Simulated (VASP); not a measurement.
All values below come from PBE GGA, VASP's PBE PAW potentials (set 64) (plane waves; VASP).

Input for VASP

File POSCAR:
```
KCl(100) slab
1
    4.5122265310    -0.0000000000    -0.0000000000
   -0.0000000000     4.5122265310     0.0000000000
    0.0000000000     0.0000000000    27.9801137140
Cl K
4 4
Direct
  0.0000000000   0.5000000000   0.3289520000
  0.0000000000   0.5000000000   0.5570160000
  0.5000000000   0.0000000000   0.4429840000
  0.5000000000   0.0000000000   0.6710480000
  0.5000000000   0.0000000000   0.3289520000
  0.0000000000   0.5000000000   0.4429840000
  0.5000000000   0.0000000000   0.5570160000
  0.0000000000   0.5000000000   0.6710480000
```

### INCAR
```
# general
SYSTEM = KCl(100) slab
PREC   = Normal
ENCUT  = 400   # plane-wave cut-off (eV)
LREAL  = .False.   # projection in real space or not
LASPH  = .True.   # aspherical one-centre terms

# electronic loop
EDIFF  = 1E-5   # SCF stop (eV)
NELM   = 100
NELMIN = 4
ALGO   = Normal

# smearing
ISMEAR = 0   # Gaussian
SIGMA  = 0.05

# functional
GGA    = PE   # PBE

# ions
IBRION = 2
NSW    = 50   # most ionic steps
ISIF   = 2   # forces and stress, cell fixed
EDIFFG = -0.03

# output
LWAVE  = .True.
LCHARG = .False.

# other
LDIPOL = .True.
IDIPOL = 3
DIPOL  = 0.5 0.5 0.5
```

**KPOINTS**
```
kpoints
0
Gamma
  5 5 1
0 0 0
```

POTCAR, in this order: Cl K_sv (PBE.64 set). Program: vasp_std.

Output

OSZICAR:
```
       N       E                     dE             d eps       ncg     rms          rms(c)
DAV:   1     0.517957365254E+03    0.51796E+03   -0.23280E+04   520   0.108E+03
DAV:   2     0.433773895892E+02   -0.47458E+03   -0.46398E+03   592   0.298E+02
DAV:   3    -0.261122438472E+02   -0.69490E+02   -0.69262E+02   624   0.976E+01
DAV:   4    -0.284713553973E+02   -0.23591E+01   -0.23559E+01   576   0.220E+01
DAV:   5    -0.286534392714E+02   -0.18208E+00   -0.18206E+00   794   0.412E+00    0.632E+00
DAV:   6    -0.271457344686E+02    0.15077E+01   -0.33429E+00   528   0.557E+00    0.507E+00
DAV:   7    -0.269785077075E+02    0.16723E+00   -0.68714E-01   610   0.266E+00    0.367E+00
DAV:   8    -0.269463569208E+02    0.32151E-01   -0.15365E-01   536   0.222E+00    0.701E-01
DAV:   9    -0.269419954289E+02    0.43615E-02   -0.46247E-02   648   0.839E-01    0.277E-01
DAV:  10    -0.269382811668E+02    0.37143E-02   -0.60602E-03   552   0.387E-01    0.149E-01
DAV:  11    -0.269325615261E+02    0.57196E-02   -0.10608E-02   528   0.464E-01    0.933E-02
DAV:  12    -0.269329285863E+02   -0.36706E-03   -0.15941E-03   548   0.162E-01    0.771E-02
DAV:  13    -0.269333179743E+02   -0.38939E-03   -0.18481E-04   712   0.494E-02    0.525E-02
DAV:  14    -0.269350027959E+02   -0.16848E-02   -0.12551E-03   504   0.145E-01    0.519E-02
DAV:  15    -0.269354108412E+02   -0.40805E-03   -0.25658E-04   534   0.602E-02    0.250E-02
DAV:  16    -0.269359028207E+02   -0.49198E-03   -0.50490E-05   456   0.302E-02    0.190E-02
DAV:  17    -0.269363915742E+02   -0.48875E-03   -0.29728E-05   408   0.224E-02    0.215E-02
DAV:  18    -0.269367280423E+02   -0.33647E-03   -0.49235E-05   390   0.292E-02    0.126E-02
DAV:  19    -0.269368420205E+02   -0.11398E-03   -0.25395E-05   442   0.202E-02    0.547E-03
DAV:  20    -0.269369164604E+02   -0.74440E-04   -0.40792E-06   346   0.890E-03    0.498E-03
DAV:  21    -0.269369569271E+02   -0.40467E-04   -0.38441E-06   340   0.609E-03    0.451E-03
DAV:  22    -0.269369829713E+02   -0.26044E-04   -0.10965E-06   330   0.344E-03    0.321E-03
DAV:  23    -0.269370140766E+02   -0.31105E-04   -0.20444E-06   306   0.503E-03    0.929E-04
DAV:  24    -0.269370218451E+02   -0.77685E-05   -0.72012E-07   312   0.281E-03
   1 F= -.26937022E+02 E0= -.26937022E+02  d E =-.269370E+02
       N       E                     dE             d eps       ncg     rms          rms(c)
DAV:   1    -0.269374734850E+02   -0.45941E-03   -0.80659E-02   486   0.115E+00    0.836E-02
DAV:   2    -0.269376933779E+02   -0.21989E-03   -0.25242E-03   530   0.264E-01    0.384E-02
DAV:   3    -0.269376901199E+02    0.32580E-05   -0.94216E-05   468   0.358E-02    0.260E-02
DAV:   4    -0.269376848901E+02    0.52298E-05   -0.11874E-05   322   0.198E-02
   2 F= -.26937685E+02 E0= -.26937685E+02  d E =-.663045E-03
       N       E                     dE             d eps       ncg     rms          rms(c)
DAV:   1    -0.269371721690E+02    0.51795E-03   -0.72233E-01   486   0.344E+00    0.245E-01
DAV:   2    -0.269391465539E+02   -0.19744E-02   -0.22646E-02   530   0.792E-01    0.117E-01
DAV:   3    -0.269391344390E+02    0.12115E-04   -0.86665E-04   640   0.108E-01    0.815E-02
DAV:   4    -0.269390763587E+02    0.58080E-04   -0.10802E-04   482   0.560E-02    0.525E-02
DAV:   5    -0.269390615657E+02    0.14793E-04   -0.72786E-05   528   0.502E-02    0.201E-02
DAV:   6    -0.269390714583E+02   -0.98925E-05   -0.20922E-05   386   0.325E-02
   3 F= -.26939071E+02 E0= -.26939071E+02  d E =-.204961E-02
       N       E                     dE             d eps       ncg     rms          rms(c)
DAV:   1    -0.269315637492E+02    0.74978E-02   -0.29005E+00   456   0.692E+00    0.502E-01
DAV:   2    -0.269396011997E+02   -0.80375E-02   -0.91636E-02   536   0.159E+00    0.232E-01
DAV:   3    -0.269395712001E+02    0.30000E-04   -0.34711E-03   632   0.217E-01    0.161E-01
DAV:   4    -0.269393541616E+02    0.21704E-03   -0.44028E-04   552   0.114E-01    0.104E-01
DAV:   5    -0.269392999341E+02    0.54227E-04   -0.27647E-04   536   0.992E-02    0.392E-02
DAV:   6    -0.269393245654E+02   -0.24631E-04   -0.85474E-05   586   0.594E-02    0.114E-02
DAV:   7    -0.269393477687E+02   -0.23203E-04   -0.18647E-05   400   0.290E-02    0.872E-03
DAV:   8    -0.269393851237E+02   -0.37355E-04   -0.13410E-05   366   0.302E-02    0.515E-03
DAV:   9    -0.269394177915E+02   -0.32668E-04   -0.13773E-05   370   0.194E-02    0.297E-03
DAV:  10    -0.269394477681E+02   -0.29977E-04   -0.78484E-06   338   0.172E-02    0.284E-03
DAV:  11    -0.269394706174E+02   -0.22849E-04   -0.61445E-06   336   0.981E-03    0.247E-03
DAV:  12    -0.269394751037E+02   -0.44863E-05   -0.12596E-06   330   0.497E-03
   4 F= -.26939475E+02 E0= -.26939475E+02  d E =-.245326E-02
       N       E                     dE             d eps       ncg     rms          rms(c)
DAV:   1    -0.269386827530E+02    0.78786E-03   -0.40868E-01   474   0.262E+00    0.189E-01
DAV:   2    -0.269398065095E+02   -0.11238E-02   -0.12867E-02   536   0.600E-01    0.861E-02
DAV:   3    -0.269397986388E+02    0.78707E-05   -0.50398E-04   612   0.825E-02    0.590E-02
DAV:   4    -0.269397677593E+02    0.30879E-04   -0.62388E-05   438   0.429E-02    0.380E-02
DAV:   5    -0.269397563000E+02    0.11459E-04   -0.36132E-05   422   0.355E-02    0.143E-02
DAV:   6    -0.269397515365E+02    0.47635E-05   -0.68155E-06   318   0.225E-02
   5 F= -.26939752E+02 E0= -.26939752E+02  d E =-.272969E-02
```

File OUTCAR:
```
------------------------ aborting loop because EDIFF is reached ----------------------------------------
  FORCE on cell =-STRESS in cart. coord.  units (eV):
  Direction    XX          YY          ZZ          XY          YZ          ZX
  --------------------------------------------------------------------------------------
  Total       -0.7613586     -0.7613586     -0.1354765      0.0000000      0.0000000      0.0000000
  in kB       -2.1412559     -2.1412559     -0.3810160      0.0000000      0.0000000      0.0000000
  external PRESSURE =      -1.5545093 kB  Pullay stress =       0.0000000 kB
  volume of cell :      569.68
      direct lattice vectors                 reciprocal lattice vectors
     4.512226531  0.000000000  0.000000000     0.221620079  0.000000000  0.000000000
     0.000000000  4.512226531  0.000000000     0.000000000  0.221620079  0.000000000
     0.000000000  0.000000000 27.980113714     0.000000000  0.000000000  0.035739669
 POSITION                                       TOTAL-FORCE (eV/Angst)
 -----------------------------------------------------------------------------------
      0.00000      2.25611      9.18800         0.000000      0.000000      0.008213
      0.00000      2.25611     15.59440         0.000000     -0.000000     -0.021271
      2.25611      0.00000     12.38572         0.000000     -0.000000      0.021271
      2.25611      0.00000     18.79211         0.000000     -0.000000     -0.008213
      2.25611      0.00000      9.22965         0.000000     -0.000000      0.003206
      0.00000      2.25611     12.38953         0.000000     -0.000000     -0.022248
      2.25611      0.00000     15.59058        -0.000000     -0.000000      0.022248
      0.00000      2.25611     18.75046        -0.000000      0.000000     -0.003206
 -----------------------------------------------------------------------------------
    total drift:                                0.000000      0.000000     -0.000000
  FREE ENERGIE OF THE ION-ELECTRON SYSTEM (eV)
  ---------------------------------------------------
  free  energy   TOTEN  =       -26.9397515365 eV

  energy  without entropy=      -26.9397515365  energy(sigma->0) =      -26.93975154

 reached required accuracy - stopping structural energy minimisation
```
(Selected blocks of OUTCAR.)

### CONTCAR
```
KCl(100) slab
   1.00000000000000
     4.5122265309999996    0.0000000000000000    0.0000000000000000
     0.0000000000000000    4.5122265309999996    0.0000000000000000
     0.0000000000000000    0.0000000000000000   27.9801137140000016
  Cl              K
     4     4
Direct
     0.0000000000000000    0.5000000000000000    0.3283761574796461
     0.0000000000000000    0.5000000000000000    0.5573385826373239
     0.5000000000000000    0.0000000000000000    0.4426614173626762
     0.5000000000000000    0.0000000000000000    0.6716238425203539
     0.5000000000000000    0.0000000000000000    0.3298646155930436
     0.0000000000000000    0.5000000000000000    0.4427977331330119
     0.5000000000000000    0.0000000000000000    0.5572022668669881
     0.0000000000000000    0.5000000000000000    0.6701353844069565
```

The cell is a thin slab with vacuum, built from KCl (rock salt): (100) face.
